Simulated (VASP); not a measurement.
Method: PBE GGA, VASP's PBE PAW potentials (set 64) (plane waves; VASP).

A VASP calculation is set up with these files.

POSCAR:
```
Sn
1.0
  0.0000000000   3.2445000000   3.2445000000
  3.2445000000   0.0000000000   3.2445000000
  3.2445000000   3.2445000000   0.0000000000
Sn
2
Cartesian
  0.0000000000   0.0000000000   0.0000000000
  1.6222500000   1.6222500000   1.6222500000
```

**INCAR**
```
! general
SYSTEM   =  Sn
PREC     =  Accurate
ENCUT    =  520   ! plane-wave cut-off (eV)
LREAL    =  .FALSE.
LASPH    =  .TRUE.   ! aspherical one-centre terms

! electronic loop
EDIFF    =  1E-6   ! SCF stop (eV)
NELM     =  100   ! most electronic steps
ALGO     =  Normal   ! blocked Davidson
LMAXMIX  =  4

! smearing
ISMEAR   =  0   ! Gaussian
SIGMA    =  0.05

! functional
GGA      =  PE   ! PBE

! ions
IBRION   =  2
NSW      =  60
ISIF     =  3
EDIFFG   =  -0.01   ! ionic stop

! output
LWAVE    =  .FALSE.
LCHARG   =  .FALSE.
```

KPOINTS:
```
Automatic mesh
0
Gamma
6 6 6
0 0 0
```

POTCAR, in this order: Sn_d (PBE.64 set). Program: vasp_std.

What VASP printed:

**OSZICAR**
```
       N       E                     dE             d eps       ncg     rms          rms(c)
DAV:   1     0.200083678610E+03    0.20008E+03   -0.15042E+04   576   0.219E+03
DAV:   2     0.105952608319E+02   -0.18949E+03   -0.18747E+03   580   0.429E+02
DAV:   3    -0.711400470732E+01   -0.17709E+02   -0.17546E+02   668   0.142E+02
DAV:   4    -0.764879668485E+01   -0.53479E+00   -0.53296E+00   654   0.260E+01
DAV:   5    -0.767001222626E+01   -0.21216E-01   -0.21213E-01   766   0.485E+00    0.326E+00
DAV:   6    -0.762659055126E+01    0.43422E-01   -0.29970E-02   678   0.239E+00    0.192E+00
DAV:   7    -0.760557806760E+01    0.21012E-01   -0.53276E-02   640   0.258E+00    0.173E-01
DAV:   8    -0.760747123284E+01   -0.18932E-02   -0.55084E-03   608   0.936E-01    0.595E-02
DAV:   9    -0.760788847830E+01   -0.41725E-03   -0.60471E-04   672   0.172E-01    0.165E-02
DAV:  10    -0.760790076494E+01   -0.12287E-04   -0.35643E-05   666   0.565E-02    0.585E-03
DAV:  11    -0.760790511289E+01   -0.43480E-05   -0.85656E-06   464   0.209E-02    0.177E-03
DAV:  12    -0.760790520032E+01   -0.87425E-07   -0.31642E-07   392   0.782E-03
   1 F= -.76079052E+01 E0= -.76076377E+01  d E =-.760791E+01
       N       E                     dE             d eps       ncg     rms          rms(c)
DAV:   1    -0.105576690629E+02   -0.29498E+01   -0.73529E+01   628   0.166E+02    0.889E+00
DAV:   2    -0.827910816787E+01    0.22786E+01   -0.38037E+00   724   0.339E+01    0.416E+00
DAV:   3    -0.768367704233E+01    0.59543E+00   -0.20244E+00   748   0.227E+01    0.546E-01
DAV:   4    -0.765795016739E+01    0.25727E-01   -0.11537E-01   738   0.472E+00    0.221E-01
DAV:   5    -0.765442629958E+01    0.35239E-02   -0.62475E-03   748   0.121E+00    0.741E-02
DAV:   6    -0.765414170818E+01    0.28459E-03   -0.92343E-04   658   0.322E-01    0.219E-02
DAV:   7    -0.765414571916E+01   -0.40110E-05   -0.24070E-05   724   0.452E-02    0.770E-03
DAV:   8    -0.765415679513E+01   -0.11076E-04   -0.17774E-05   452   0.203E-02    0.437E-03
DAV:   9    -0.765415669352E+01    0.10162E-06   -0.26856E-06   504   0.282E-02
   2 F= -.76541567E+01 E0= -.76538887E+01  d E =-.462515E-01
       N       E                     dE             d eps       ncg     rms          rms(c)
DAV:   1    -0.784292704331E+01   -0.18877E+00   -0.39951E+00   638   0.333E+01    0.229E+00
DAV:   2    -0.769408985023E+01    0.14884E+00   -0.27591E-01   724   0.897E+00    0.102E+00
DAV:   3    -0.766063460977E+01    0.33455E-01   -0.10150E-01   744   0.521E+00    0.152E-01
DAV:   4    -0.765897870842E+01    0.16559E-02   -0.38545E-03   610   0.781E-01    0.360E-02
DAV:   5    -0.765889702097E+01    0.81687E-04   -0.19866E-04   818   0.130E-01    0.180E-02
DAV:   6    -0.765889411123E+01    0.29097E-05   -0.27878E-05   578   0.727E-02    0.854E-03
DAV:   7    -0.765889638907E+01   -0.22778E-05   -0.18967E-06   512   0.979E-03    0.149E-03
DAV:   8    -0.765889651792E+01   -0.12885E-06   -0.96374E-07   438   0.595E-03
   3 F= -.76588965E+01 E0= -.76586353E+01  d E =-.509913E-01
```

File OUTCAR:
```
------------------------ aborting loop because EDIFF is reached ----------------------------------------
  FORCE on cell =-STRESS in cart. coord.  units (eV):
  Direction    XX          YY          ZZ          XY          YZ          ZX
  --------------------------------------------------------------------------------------
  Total       -0.0030121     -0.0030121     -0.0030121     -0.0000000      0.0000000     -0.0000000
  in kB       -0.0655292     -0.0655292     -0.0655292     -0.0000000      0.0000000     -0.0000000
  external PRESSURE =      -0.0655292 kB  Pullay stress =       0.0000000 kB
  volume of cell :       73.65
      direct lattice vectors                 reciprocal lattice vectors
     0.000000000  3.326885495  3.326885495    -0.150290715  0.150290715  0.150290715
     3.326885495  0.000000000  3.326885495     0.150290715 -0.150290715  0.150290715
     3.326885495  3.326885495  0.000000000     0.150290715  0.150290715 -0.150290715
 POSITION                                       TOTAL-FORCE (eV/Angst)
 -----------------------------------------------------------------------------------
      0.00000      0.00000      0.00000        -0.000000     -0.000000     -0.000000
      1.66344      1.66344      1.66344         0.000000      0.000000      0.000000
 -----------------------------------------------------------------------------------
    total drift:                                0.000000      0.000000      0.000000
  FREE ENERGIE OF THE ION-ELECTRON SYSTEM (eV)
  ---------------------------------------------------
  free  energy   TOTEN  =        -7.6588965179 eV

  energy  without entropy=       -7.6583740710  energy(sigma->0) =       -7.65863529

 reached required accuracy - stopping structural energy minimisation
```
(Selected blocks of OUTCAR.)

CONTCAR:
```
Sn
   1.00000000000000
     0.0000000000000000    3.3268854953241629    3.3268854953241629
     3.3268854953241629    0.0000000000000000    3.3268854953241629
     3.3268854953241629    3.3268854953241629    0.0000000000000000
  Sn
     2
Direct
     0.0000000000000000    0.0000000000000000    0.0000000000000000
     0.2500000000000000    0.2500000000000000    0.2500000000000000
```

Energy and stress use the plane-wave basis of the starting cell.

The compound is Sn in the diamond structure, grey tin, stable below 13 °C. This run relaxes it. Symmetry was kept, so distortions that lower it aren't found.
